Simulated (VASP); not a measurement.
OSZICAR of a VASP run on PbTe (rock salt):

File OSZICAR:
```
       N       E                     dE             d eps       ncg     rms          rms(c)
DAV:   1     0.154164816519E+03    0.15416E+03   -0.95614E+03  1592   0.150E+03
DAV:   2     0.279204534774E+01   -0.15137E+03   -0.14798E+03  1676   0.358E+02
DAV:   3    -0.657876309802E+01   -0.93708E+01   -0.93212E+01  2072   0.950E+01
DAV:   4    -0.678751338440E+01   -0.20875E+00   -0.20861E+00  1910   0.153E+01
DAV:   5    -0.679677860774E+01   -0.92652E-02   -0.92650E-02  2260   0.310E+00    0.107E+01
DAV:   6    -0.672094065430E+01    0.75838E-01   -0.76293E-02  2164   0.368E+00    0.661E+00
DAV:   7    -0.669827120164E+01    0.22669E-01   -0.67681E-02  2144   0.248E+00    0.399E-01
DAV:   8    -0.669644982449E+01    0.18214E-02   -0.95720E-03  2056   0.134E+00    0.269E-01
DAV:   9    -0.669649598122E+01   -0.46157E-04   -0.83289E-04  1838   0.191E-01    0.821E-02
DAV:  10    -0.669648935318E+01    0.66280E-05   -0.22980E-05  1994   0.462E-02    0.269E-02
DAV:  11    -0.669648933340E+01    0.19782E-07   -0.48117E-06  1832   0.167E-02
   1 F= 0.56974179E+01 E0= 0.56974070E+01  d E =0.569742E+01
```

Task: Which electronic solver shows in the log?

Result: It is blocked Davidson (ALGO = Normal, or the opening steps of other solvers). The INCAR had ALGO = Normal.

Task: Can the final energy be trusted as converged?

Result: The calculation finished and met its thresholds. It stopped with EDIFF = 1E-6, NELM = 100, NSW = 40 and EDIFFG = -0.02 after 1 ionic step (LDA (Ceperley-Alder, Perdew-Zunger), plane waves, VASP's LDA PAW potentials (set 64)).

The compound is PbTe in the rock salt structure. This run relaxes it under an external pressure of 45 GPa, where rock salt is no longer the stable phase of PbTe. F and E0 in the last line therefore include the pV term (they are enthalpies), while the energy itself is the -6.696 eV of the last DAV line.
